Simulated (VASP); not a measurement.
```
CELL_PARAMETERS angstrom
      0.00000     2.95500     2.95500
      2.95500     0.00000     2.95500
      2.95500     2.95500     0.00000
ATOMIC_POSITIONS crystal
  Al 0.25000 0.25000 0.25000
  Al 0.75000 0.75000 0.75000
  Pt 0.00000 0.00000 0.00000
```

The base run (VASP): PBE GGA, plane waves, VASP's PBE PAW potentials (set 64). Numerical set-up: 400 eV cut-off, 8×8×8 Γ-centred mesh, first-order Methfessel-Paxton smearing of 0.10 eV, potentials Al Pt.

The base run took about 9 core-seconds. Costs are core time on shared hosts, one run each; read them as rough ratios.

Pressures at a finite cut-off hold a Pulay part. The rows at 400, 520 and 800 eV with the base run's potentials show how far the pressure moves with the cut-off.

```tsv
setting	cost over the base run	electronic steps	bands	pressure (GPa)
base run	reference	13	12	2.29
ENCUT = 520	within a factor of 2	13	12	2.29
ENCUT = 520, POTCAR Al_GW Pt (PBE.64 set)	within a factor of 2	13	12	2.18
ENCUT = 520, POTCAR Al Pt_pv (PBE.64 set)	within a factor of 2	13	15	2.35
ENCUT = 800	about 3 times	13	12	2.32
ENCUT = 800, POTCAR Al_sv_GW Pt (PBE.64 set)	about 10 times	29	20	2.17
```

Left out are runs that failed, have no time on record or changed the cell.

The compound is PtAl2 in the fluorite structure. The cell was not relaxed at this level.
